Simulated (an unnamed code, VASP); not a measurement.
## Cross-check of C between VASP and the unnamed code

Aim: how closely do two programs agree when they are given the same cell, functional and k mesh? The cell is taken from a series of runs on this material, whose earlier steps may have relaxed, scaled, displaced or heated it; both programs get it as it stands.

Main program and level: unnamed code; plane waves, with VASP 6.6.1 beside it; HSE06.

**1. Set-up**

It takes space group R-3m (No. 166, trigonal). The conventional cell has a = 2.488 Å, b = 2.488 Å, c = 6.162 Å, α = 90.00°, β = 90.00°, γ = 120.00°. Nearest to C lie 4 C at 1.53 to 1.54 Å.

Coordinates:

```cif
data_structure
_symmetry_space_group_name_H-M 'P 1'
_symmetry_Int_Tables_number 1
_cell_length_a 2.4877
_cell_length_b 2.4877
_cell_length_c 6.1623
_cell_angle_alpha 90.000
_cell_angle_beta 90.000
_cell_angle_gamma 120.000
_cell_volume 33.03
loop_
_atom_site_label
_atom_site_type_symbol
_atom_site_fract_x
_atom_site_fract_y
_atom_site_fract_z
_atom_site_occupancy
C1 C 0.00000 0.00000 0.50012 1
C2 C 0.00000 0.00000 0.74988 1
C3 C 0.33333 0.66667 0.83345 1
C4 C 0.33333 0.66667 0.08322 1
C5 C 0.66667 0.33333 0.16678 1
C6 C 0.66667 0.33333 0.41655 1
```

**2. VASP: single point, HSE06**

With cell and atoms fixed, the geometry can't cause a difference; cores, projectors, grids and the points listed under the comparison can.

Lines of VASP's logs that name or quote its potential files are left out.

The run reads the wave functions of an earlier VASP run, which isn't shown here.

File INCAR:

```
SYSTEM = C
PREC = Accurate
ENCUT = 520
EDIFF = 1E-06
NELM = 100
ISMEAR = -1
SIGMA = 0.02
LREAL = .FALSE.
ALGO = Normal
LHFCALC = .TRUE.
AEXX = 0.25
GGA = PE
HFSCREEN = 0.208
LASPH = .TRUE.
NBANDS = 18
PRECFOCK = Fast
LORBIT = 11
LWAVE = .FALSE.
LCHARG = .FALSE.
KPAR = 8
ISIF = 2
```

File POSCAR:

```
C
1.0
    2.4877373400      0.0000000000      0.0000000000
   -1.2438686700      2.1544437344      0.0000000000
    0.0000000000      0.0000000000      6.1622543982
C
6
Direct
    0.0000000000      0.0000000000      0.5001179720
    0.0000000000      0.0000000000      0.7498820280
    0.3333333333      0.6666666667      0.8334513054
    0.3333333333      0.6666666667      0.0832153613
    0.6666666667      0.3333333333      0.1667846387
    0.6666666667      0.3333333333      0.4165486946
```

File KPOINTS:

```
Automatic mesh
0
Gamma
9 9 3
0 0 0
```

The projector-augmented-wave data sets are C (PBE family, release 64).

Started as:

```console
mpirun -np 8 vasp_std
```

Numbers of over 12 decimals in the logs are rounded to 6 here.

Log:

```text
[banner, memory and clock lines left out]
running    8 mpi-ranks, on    1 nodes
 distrk:  each k-point on    1 cores,    8 groups
 distr:  one band on    1 cores,    1 groups

 POSCAR found type information on POSCAR C
 POSCAR found :  1 types and       6 ions
|                                                                             |
|           W    W    AA    RRRRR   N    N  II  N    N   GGGG   !!!           |
|           W    W   A  A   R    R  NN   N  II  NN   N  G    G  !!!           |
|           W    W  A    A  R    R  N N  N  II  N N  N  G       !!!           |
|           W WW W  AAAAAA  RRRRR   N  N N  II  N  N N  G  GGG   !            |
|           WW  WW  A    A  R   R   N   NN  II  N   NN  G    G                |
|           W    W  A    A  R    R  N    N  II  N    N   GGGG   !!!           |
|                                                                             |
|     For optimal performance we recommend to set                             |
|       NCORE = 2 up to number-of-cores-per-socket                            |
|     NCORE specifies how many cores store one orbital (NPAR=cpu/NCORE).      |
|     This setting can greatly improve the performance of VASP for DFT.       |
|     The default, NCORE=1 might be grossly inefficient on modern             |
|     multi-core architectures or massively parallel machines. Do your        |
|     Unfortunately you need to use the default for GW and RPA                |
|     calculations (for HF NCORE is supported but not extensively tested      |
|     yet).                                                                   |
|                                                                             |

 LDA part: xc-table for (Slater+PW92), standard interpolation
 found WAVECAR, reading the header
 POSCAR, INCAR and KPOINTS ok, starting setup
 FFT: planning ... GRIDC
 FFT: planning ... GRID_SOFT
 FFT: planning ... GRID
 reading WAVECAR
 the WAVECAR file was read successfully
 initial charge from wavefunction
 entering main loop
       N       E                     dE             d eps       ncg     rms          rms(c)
DAV:   1    -0.631361049796E+02   -0.63136E+02   -0.78402E-01  1154   0.689E+00    0.125E+00
DAV:   2    -0.631384375694E+02   -0.23326E-02   -0.11312E-02  1374   0.766E-01    0.774E-01
DAV:   3    -0.631368258268E+02    0.16117E-02   -0.10388E-03  1410   0.246E-01    0.422E-01
DAV:   4    -0.631363691208E+02    0.45671E-03   -0.35052E-04  1372   0.146E-01    0.225E-01
DAV:   5    -0.631362453365E+02    0.12378E-03   -0.88838E-05  1348   0.755E-02    0.121E-01
DAV:   6    -0.631362105859E+02    0.34751E-04   -0.20983E-05  1350   0.376E-02    0.654E-02
DAV:   7    -0.631362004667E+02    0.10119E-04   -0.50598E-06  1406   0.190E-02    0.358E-02
DAV:   8    -0.631361974593E+02    0.30074E-05   -0.12518E-06   838   0.100E-02    0.199E-02
DAV:   9    -0.631361966556E+02    0.80365E-06   -0.41665E-07   726   0.636E-03
   1 F= -.63136197E+02 E0= -.63136197E+02  d E =-.735869E-13
```

Parts of OUTCAR (step 2):

```text
ion  position               nearest neighbor table
   1  0.000  0.000  0.500-   6 1.53   6 1.53   6 1.53   2 1.54
   2  0.000  0.000  0.750-   3 1.53   3 1.53   3 1.53   1 1.54
   3  0.333  0.667  0.833-   2 1.53   2 1.53   2 1.53   4 1.54
   4  0.333  0.667  0.083-   5 1.53   5 1.53   5 1.53   3 1.54
   5  0.667  0.333  0.167-   4 1.53   4 1.53   4 1.53   6 1.54
   6  0.667  0.333  0.417-   1 1.53   1 1.53   1 1.53   5 1.54

  LATTYP: Found a hexagonal cell.
 ALAT       =     2.4877373400
 C/A-ratio  =     2.4770518572

 Subroutine GETGRP returns: Found 12 space group operations
 (whereof  6 operations were pure point group operations)

The static configuration has the point symmetry C_3v.
 The point group associated with its full space group is D_3d.

 Found     31 irreducible k-points:

   k-points           NKPTS =     31   k-points in BZ     NKDIM =    243   number of bands    NBANDS=     18

   dimension x,y,z NGX =    20 NGY =   20 NGZ =   48
   dimension x,y,z NGXF=    40 NGYF=   40 NGZF=   96

   ENCUT  =  520.0 eV  38.22 Ry    6.18 a.u.   4.63  4.63 11.46*2*pi/ulx,y,z

   NELECT =      24.0000    total number of electrons

 k-points in reciprocal lattice and weights: Automatic mesh
   0.00000000  0.00000000  0.00000000       0.004
   0.11111111  0.00000000  0.00000000       0.025
   0.22222222  0.00000000  0.00000000       0.025
   0.33333333  0.00000000  0.00000000       0.025
   0.44444444  0.00000000  0.00000000       0.025
   0.11111111  0.11111111  0.00000000       0.025
   0.22222222  0.11111111  0.00000000       0.049
   0.33333333  0.11111111  0.00000000       0.049
   0.44444444  0.11111111  0.00000000       0.025
[...]
-0.22222222 -0.44444444  0.33333333       0.049
   0.33333333  0.33333333  0.33333333       0.016

  exchange ACFDT corr.  =         0.00000000  see jH, gK, PRB 81, 115126

 average (electrostatic) potential at core
       1 -41.2018       2 -41.2018       3 -41.2018       4 -41.2018       5 -41.2018
       6 -41.2018

 E-fermi :  10.0712

 k-point     1 :       0.0000    0.0000    0.0000
  band No.  band energies     occupation
    ...
      8       7.0477      2.00000
      9       7.0477      2.00000
     10       9.5163      2.00000
     11       9.5600      2.00000
     12       9.5600      2.00000
     13      16.3758      0.00000
     14      16.7196      0.00000
     15      16.7196      0.00000
     16      19.5974      0.00000
     17      19.5974      0.00000
    ...

 k-point     2 :       0.1111    0.0000    0.0000
  band No.  band energies     occupation
    ...
      8       6.2999      2.00000
      9       7.1740      2.00000
     10       7.7341      2.00000
     11       8.7201      2.00000
     12       9.1397      2.00000
     13      16.7489      0.00000
     14      17.7572      0.00000
     15      17.7786      0.00000
     16      18.3858      0.00000
     17      19.8052      0.00000
    ...

 k-point     3 :       0.2222    0.0000    0.0000
  band No.  band energies     occupation
    ...
      8       4.2418      2.00000
      9       4.4348      2.00000
     10       6.4259      2.00000
     11       7.2044      2.00000
     12       8.1105      2.00000
     13      16.8895      0.00000
     14      17.3839      0.00000
     15      19.3455      0.00000
     16      19.4976      0.00000
     17      19.7317      0.00000
    ...

  Total        2.3677313      2.3677313     -0.5288730      0.0000000      0.0000000      0.0000000
  in kB      114.8586456    114.8586456    -25.6556282      0.0000000      0.0000000      0.0000000
  external PRESSURE =      68.0205543 kB  Pullay stress =       0.0000000 kB

  energy-cutoff  :      520.00
  volume of cell :       33.03
      direct lattice vectors                 reciprocal lattice vectors
     2.487737340  0.000000000  0.000000000     0.401971697  0.232078467  0.000000000
    -1.243868670  2.154443734  0.000000000     0.000000000  0.464156935  0.000000000
     0.000000000  0.000000000  6.162254398     0.000000000  0.000000000  0.162278273

 POSITION                                       TOTAL-FORCE (eV/Angst)
 -----------------------------------------------------------------------------------
      0.00000      0.00000      3.08185        -0.000000      0.000000     -0.000600
      0.00000      0.00000      4.62096         0.000000     -0.000000      0.000600
     -0.00000      1.43630      5.13594        -0.000000      0.000000     -0.000600
     -0.00000      1.43630      0.51279         0.000000     -0.000000      0.000600
      1.24387      0.71815      1.02777        -0.000000     -0.000000     -0.000600
      1.24387      0.71815      2.56688         0.000000     -0.000000      0.000600
 -----------------------------------------------------------------------------------
    total drift:                                0.000000     -0.000000      0.000001

  FREE ENERGIE OF THE ION-ELECTRON SYSTEM (eV)
  ---------------------------------------------------
  free  energy   TOTEN  =       -63.1361966556 eV

  energy  without entropy=      -63.1361966556  energy(sigma->0) =      -63.13619666

 total charge
# of ion       s       p       d       tot
------------------------------------------
    1        0.839   1.774   0.000   2.613
    2        0.839   1.774   0.000   2.613
    3        0.839   1.774   0.000   2.613
    4        0.839   1.774   0.000   2.613
    5        0.839   1.774   0.000   2.613
    6        0.839   1.774   0.000   2.613
--------------------------------------------------
tot          5.037  10.643   0.000  15.680

[... 3 further parts left out ...]
```

The run ends at a pressure of 6.80 GPa, with forces up to 6.0e-4 eV/Å.

(Part 1 of 2 ends here.)

[Lines on the potential files, build, host, timing and source positions are cut from VASP's logs without a mark.]

[Logs are printed without paths, hosts, clocks, repeated set-up lines and the standing remarks that a program may print on its own settings, such as how far it seeks lower states.]

[Hosts, paths, dates, database ids (printed as entryN), source tags and the programs' standing remarks are cut or masked in the printed files.]

[VASP runs that did not converge can be left out without a line of their own.]
